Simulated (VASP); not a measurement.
```yaml
crystal:
  lattice:
    - [2.69000, 0.00000, 0.00000]
    - [0.00000, 2.69000, 0.00000]
    - [0.00000, 0.00000, 3.70000]
  atoms:
    - { symbol: Co, position: [0.00000, 0.00000, 0.00000], spin: 2.0 }
    - { symbol: Pt, position: [0.50000, 0.50000, 0.50000] }
```

The base run (VASP): PBE GGA, plane waves, VASP's PBE PAW potentials (set 64). Run with 400 eV cut-off, 12×12×9 Γ-centred mesh, first-order Methfessel-Paxton smearing of 0.10 eV, potentials Co Pt.

One setting is varied; ΔE counts from the base run. The base run took about 40 core-seconds. The timings are rough (shared machines, no repeats); factors under 2 mean little.

Pressures at a finite cut-off, here 400 eV, hold a Pulay part, which wasn't tested here.

| setting | cost over the base run | electronic steps | bands | ΔE (meV/atom) | pressure (GPa) |
|---|---|---|---|---|---|
| ISPIN = 1, the spin start removed | about 1/3 | 13 | 13 | 166.2 | -6.05 |
| MAGMOM = 0 0 | within a factor of 2 | 15 | 13 | 166.2 | -6.06 |
| NUPDOWN = 1 | within a factor of 2 | 15 | 14 | 107.4 | -4.65 |
| NUPDOWN = 2 | within a factor of 2 | 16 | 14 | 10.5 | 0.08 |
| MAGMOM = 0.4 0.0 | within a factor of 2 | 19 | 13 | 0.0 | 1.43 |
| base run | reference | 16 | 14 | 0.0 | 1.45 |
| MAGMOM = 4.0 0.0 | within a factor of 2 | 16 | 15 | 0.0 | 1.46 |
| NUPDOWN = 0 | within a factor of 2 | 18 | 14 | 166.2 | -6.07 |

Left out are runs that failed, have no time on record or changed the cell.

The compound is CoPt in the L1_0 structure. The cell was not relaxed at this level.
